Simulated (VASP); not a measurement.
VASP runs on CeAs (space group Fm-3m) share one base input (PBEsol GGA, plane waves, VASP's PBE PAW potentials (set 64)) and change the settings named in each case.

INCAR:
```
! general
SYSTEM =CeAs
PREC   =Accurate
ENCUT  =300   ! plane-wave cut-off (eV)
LREAL  =.FALSE.   ! projection in real space or not
LASPH  =.TRUE.

! electronic loop
EDIFF  =1E-6   ! SCF stop (eV)
NELM   =100   ! most electronic steps
ALGO   =Normal   ! blocked Davidson
LMAXMIX=6

! smearing
ISMEAR =-1   ! Fermi-Dirac
SIGMA  =0.136   ! width (eV)

! functional
GGA    =PS

! spin
ISPIN  =2   ! spin-polarised
MAGMOM =1.0 0.0

! ions
ISIF   =2   ! forces and stress, cell fixed

! output
LWAVE  =.FALSE.
LCHARG =.FALSE.
LORBIT =11   ! lm-projected
```

KPOINTS:
```
Automatic mesh
0
Gamma
6 6 6
0 0 0
```

### POSCAR
```
CeAs
1
    0.0000000000     3.0300000000     3.0300000000
    3.0300000000     0.0000000000     3.0300000000
    3.0300000000     3.0300000000     0.0000000000
Ce As
1 1
Direct
  0.0000000000   0.0000000000   0.0000000000
  0.5000000000   0.5000000000   0.5000000000
```

POTCAR, in this order: Ce As (PBE.64 set). Program: vasp_std.

| change | E(σ→0) (eV/atom) | pressure (GPa) | −TS (eV) |
|---|---|---|---|
| base run | -7.1778 | -5.09 | -0.3009 |
| GGA removed, POTCAR Ce As (LDA.64 set) | -7.4138 | -6.27 | -0.3133 |
| GGA_COMPAT = .FALSE., ISPIN removed, LNONCOLLINEAR = .TRUE., LSORBIT = .TRUE., MAGMOM = 0.0 0.0 1.0 0.0 0.0 0.0, program vasp_ncl | -7.3736 | -4.90 | -0.3108 |
| KPOINTS 2×2×2 Γ-centred mesh | -7.0760 | -7.72 | -0.1715 |
 Energies of different potentials or functionals have different zeros.  At 300 eV the pressure can carry a Pulay error. On the 2×2×2 mesh the moment vanished (base run: 0.65 μB per cell), so that row differs in magnetic state as well as in mesh.

Left out are runs that ran out of time, are held back, or changed the cell or the kind of run, fixed moments of cells without a moment, rows past the twelfth, gaps on odd meshes, pressures of charged cells and columns that move by less than the noise.

The structure comes from a measured CeAs entry of the Crystallography Open Database, whose conditions weren't checked. The cell was not relaxed at this level. With one Ce per cell, only ferromagnetic order or no moment is possible, while real CeAs orders antiferromagnetically at low temperature. No Hubbard U was put on the Ce 4f shell. VASP warned that the highest band is occupied, so more bands are needed.
